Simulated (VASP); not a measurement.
These are PBE GGA, VASP's PBE PAW potentials (set 64) (plane waves; VASP) values and carry that method's errors.

The input files of a VASP run:

**KPOINTS**
```
Automatic
0
G
  2 2 1
```

**POSCAR**
```
Ni3Si
1
    3.5100000000     0.0000000000     0.0000000000
    0.0000000000     4.9638900000     0.0000000000
    0.0000000000     0.0000000000    24.6868000000
Si Ni
4 12
Direct
  0.0000000000   0.7857950000   0.3743300000
  0.0000000000   0.2857950000   0.4748650000
  0.0000000000   0.7857950000   0.5754050000
  0.0000000000   0.2857950000   0.6759400000
  0.5000000000   0.5357950000   0.3240600000
  0.5000000000   0.0357950000   0.3240600000
  0.0000000000   0.2857950000   0.3743300000
  0.5000000000   0.0357950000   0.4245990000
  0.5000000000   0.5357950000   0.4245990000
  0.0000000000   0.7857950000   0.4748650000
  0.5000000000   0.5357950000   0.5251350000
  0.5000000000   0.0357950000   0.5251350000
  0.0000000000   0.2857950000   0.5754050000
  0.5000000000   0.0357950000   0.6256700000
  0.5000000000   0.5357950000   0.6256700000
  0.0000000000   0.7857950000   0.6759400000
```

### INCAR
```
LREAL=Auto   ! projection in real space or not
ISMEAR=1   ! Methfessel-Paxton
ALGO=Normal   ! blocked Davidson
ISIF=2
LASPH=.TRUE.
GGA=PE
LWAVE=.FALSE.
NELM=100   ! most electronic steps
EDIFF=1E-6
LMAXMIX=4   ! l cut-off of mixed one-centre charges
ENCUT=300
SIGMA=0.1
SYSTEM=Ni3Si
LCHARG=.FALSE.
PREC=Accurate
```

POTCAR, in this order: Si Ni (PBE.64 set). Program: vasp_std.

The resulting files:

### OSZICAR
```
       N       E                     dE             d eps       ncg     rms          rms(c)
DAV:   1     0.817735553883E+03    0.81774E+03   -0.44340E+04   664   0.117E+03
DAV:   2    -0.307404590650E+02   -0.84848E+03   -0.81941E+03   666   0.331E+02
DAV:   3    -0.101344412660E+03   -0.70604E+02   -0.67654E+02   701   0.129E+02
DAV:   4    -0.103922554121E+03   -0.25781E+01   -0.25460E+01   751   0.230E+01
DAV:   5    -0.104026370277E+03   -0.10382E+00   -0.10369E+00   824   0.401E+00    0.365E+01
DAV:   6    -0.110874840561E+03   -0.68485E+01   -0.27946E+02   784   0.141E+02    0.416E+01
DAV:   7    -0.106157330934E+03    0.47175E+01   -0.11055E+02   887   0.137E+02    0.496E+01
DAV:   8    -0.997168868810E+02    0.64404E+01   -0.13073E+02  1008   0.102E+02    0.366E+01
DAV:   9    -0.105149464483E+03   -0.54326E+01   -0.11101E+02   935   0.932E+01    0.439E+01
DAV:  10    -0.977426376327E+02    0.74068E+01   -0.68552E+01  1031   0.715E+01    0.474E+01
DAV:  11    -0.920548982634E+02    0.56877E+01   -0.70745E+01   928   0.478E+01    0.166E+01
DAV:  12    -0.909292959704E+02    0.11256E+01   -0.17025E+01   941   0.471E+01    0.135E+01
DAV:  13    -0.902292079203E+02    0.70009E+00   -0.56519E+00   880   0.340E+01    0.102E+01
DAV:  14    -0.900089903846E+02    0.22022E+00   -0.51410E+00   887   0.262E+01    0.820E+00
DAV:  15    -0.898289254492E+02    0.18006E+00   -0.21276E+00   864   0.188E+01    0.669E+00
DAV:  16    -0.897057355314E+02    0.12319E+00   -0.13992E+00   895   0.140E+01    0.521E+00
DAV:  17    -0.896435503321E+02    0.62185E-01   -0.76410E-01   855   0.757E+00    0.293E+00
DAV:  18    -0.896602685514E+02   -0.16718E-01   -0.44202E-01   815   0.913E+00    0.406E+00
DAV:  19    -0.895925663757E+02    0.67702E-01   -0.38592E-01   816   0.667E+00    0.153E+00
DAV:  20    -0.896120272856E+02   -0.19461E-01   -0.16489E-01   839   0.343E+00    0.259E+00
DAV:  21    -0.895883124798E+02    0.23715E-01   -0.14230E-01   968   0.306E+00    0.107E+00
DAV:  22    -0.895870699608E+02    0.12425E-02   -0.89069E-03   720   0.920E-01    0.627E-01
DAV:  23    -0.895852368699E+02    0.18331E-02   -0.39185E-03   959   0.672E-01    0.316E-01
DAV:  24    -0.895849139529E+02    0.32292E-03   -0.12455E-03   845   0.301E-01    0.174E-01
DAV:  25    -0.895849265255E+02   -0.12573E-04   -0.30743E-04   759   0.152E-01    0.123E-01
DAV:  26    -0.895850143073E+02   -0.87782E-04   -0.37495E-04   932   0.215E-01    0.511E-02
DAV:  27    -0.895851725403E+02   -0.15823E-03   -0.22012E-04   693   0.133E-01    0.484E-02
DAV:  28    -0.895852922978E+02   -0.11976E-03   -0.63807E-05   718   0.550E-02    0.334E-02
DAV:  29    -0.895854211535E+02   -0.12886E-03   -0.30847E-05   694   0.512E-02    0.277E-02
DAV:  30    -0.895854691036E+02   -0.47950E-04   -0.13127E-05   726   0.312E-02    0.933E-03
DAV:  31    -0.895855090534E+02   -0.39950E-04   -0.61664E-06   598   0.195E-02    0.948E-03
DAV:  32    -0.895855298924E+02   -0.20839E-04   -0.24155E-06   470   0.146E-02    0.767E-03
DAV:  33    -0.895855425302E+02   -0.12638E-04   -0.11668E-06   431   0.744E-03    0.397E-03
DAV:  34    -0.895855632087E+02   -0.20678E-04   -0.10421E-06   427   0.549E-03    0.298E-03
DAV:  35    -0.895855726777E+02   -0.94690E-05   -0.28501E-07   396   0.392E-03    0.353E-03
DAV:  36    -0.895855848860E+02   -0.12208E-04   -0.56300E-07   403   0.636E-03    0.308E-03
DAV:  37    -0.895855900970E+02   -0.52110E-05   -0.25437E-07   386   0.353E-03    0.224E-03
DAV:  38    -0.895855920152E+02   -0.19182E-05   -0.13806E-07   371   0.272E-03    0.711E-04
DAV:  39    -0.895855926230E+02   -0.60777E-06   -0.30935E-08   356   0.107E-03
   1 F= -.89585593E+02 E0= -.89582788E+02  d E =-.841334E-02
```

**OUTCAR**
```
------------------------ aborting loop because EDIFF is reached ----------------------------------------
  FORCE on cell =-STRESS in cart. coord.  units (eV):
  Direction    XX          YY          ZZ          XY          YZ          ZX
  --------------------------------------------------------------------------------------
  Total       -6.7224547     -9.9235405     -5.0964992      0.0000000      0.0000000      0.0000000
  in kB      -25.0405811    -36.9643578    -18.9840328      0.0000000      0.0000000      0.0000000
  external PRESSURE =     -26.9963239 kB  Pullay stress =       0.0000000 kB
  volume of cell :      430.12
      direct lattice vectors                 reciprocal lattice vectors
     3.510000000  0.000000000  0.000000000     0.284900285  0.000000000  0.000000000
     0.000000000  4.963890000  0.000000000     0.000000000  0.201454907  0.000000000
     0.000000000  0.000000000 24.686800000     0.000000000  0.000000000  0.040507478
 POSITION                                       TOTAL-FORCE (eV/Angst)
 -----------------------------------------------------------------------------------
      0.00000      3.90060      9.24101         0.000000      0.000000     -0.458580
      0.00000      1.41865     11.72290         0.000000      0.000000     -0.058783
      0.00000      3.90060     14.20491         0.000000      0.000000      0.279377
      0.00000      1.41865     16.68680         0.000000      0.000000     -0.887391
      1.75500      2.65963      8.00000         0.000000      0.316596      0.679361
      1.75500      0.17768      8.00000         0.000000     -0.316596      0.679361
      0.00000      1.41865      9.24101         0.000000      0.000000     -0.517288
      1.75500      0.17768     10.48199         0.000000     -0.126765     -0.025533
      1.75500      2.65963     10.48199         0.000000      0.126765     -0.025533
      0.00000      3.90060     11.72290         0.000000      0.000000     -0.180702
      1.75500      2.65963     12.96390         0.000000     -0.002327     -0.005200
      1.75500      0.17768     12.96390         0.000000      0.002327     -0.005200
      0.00000      1.41865     14.20491         0.000000      0.000000     -0.229929
      1.75500      0.17768     15.44579         0.000000     -0.022188      0.656856
      1.75500      2.65963     15.44579         0.000000      0.022188      0.656856
      0.00000      3.90060     16.68680         0.000000      0.000000     -0.557672
 -----------------------------------------------------------------------------------
    total drift:                               -0.000000      0.000090      0.000564
  FREE ENERGIE OF THE ION-ELECTRON SYSTEM (eV)
  ---------------------------------------------------
  free  energy   TOTEN  =       -89.5855926230 eV

  energy  without entropy=      -89.5771792801  energy(sigma->0) =      -89.58278818
```
(Selected blocks of OUTCAR.)

At this cut-off the stress carries a Pulay error, which pulls relaxed volumes low. The cell holds a wide vacuum, so values per volume refer to the whole cell.

The cell is a sheet with vacuum, built from a generated structure. The run is not spin-polarised, so no magnetic state was tried. The 2 × 2 × 1 k-mesh is very coarse for a metal with such short in-plane edges, so the energy, forces and stress are not converged with respect to k-points.
